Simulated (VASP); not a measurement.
A run of VASP 6.6.1:

Contents of INCAR:

```
SYSTEM = CuAgS2
ALGO     = Normal         ! electronic algorithm
EDIFF    = 1E-6           ! SCF threshold, eV
EDIFFG   = -0.02          ! ionic threshold
ENCUT    = 600            ! plane-wave cutoff, eV
GGA      = PE             ! functional
IBRION   = 2              ! ionic algorithm
ISIF     = 3              ! what is computed and relaxed
ISMEAR   = 0              ! smearing method
LASPH    = .True.         ! aspherical terms in the spheres
LCHARG   = .False.        ! write CHGCAR
LREAL    = .False.        ! projectors in reciprocal space
LWAVE    = .False.        ! write WAVECAR
NELM     = 100            ! most SCF steps
NSW      = 40             ! ionic steps
PREC     = Accurate       ! precision mode
SIGMA    = 0.05           ! smearing width, eV
```

Contents of KPOINTS:

```
k-points
0
Gamma
  8 8 4
  0 0 0
```

The input POSCAR:

```
CuAgS2
1.0
    4.0242652000      0.0000000000      0.0000000000
   -2.0121326000      3.4851159000      0.0000000000
    0.0000000000      0.0000000000      6.6190350100
Cu Ag S
1 1 2
Direct
    0.3333333300      0.6666666700      0.4972135100
    0.6666666700      0.3333333300      0.9992815300
    0.3333333300      0.6666666700      0.1177399700
    0.6666666700      0.3333333300      0.6337639700
```

Potentials or basis: VASP PAW PBE potentials, release 64 (Cu, Ag, S).

Launch:

```console
$ cat potpaw_PBE.64/Cu/POTCAR potpaw_PBE.64/Ag/POTCAR potpaw_PBE.64/S/POTCAR > POTCAR
$ mpirun -np 1 vasp_std > vasp.out
```

Hardware: 1 thread of AMD EPYC 9R45 96-Core Processor (Zen 5) (shared host).

**Question.** Estimate the wall time of this run.

**Answer.** Run time: 9.6 min on 1 thread of AMD EPYC 9R45 96-Core Processor (Zen 5), on a shared host, peak memory 0.28 GiB. Counts: scf iterations 172, k points 35, ion steps 19.
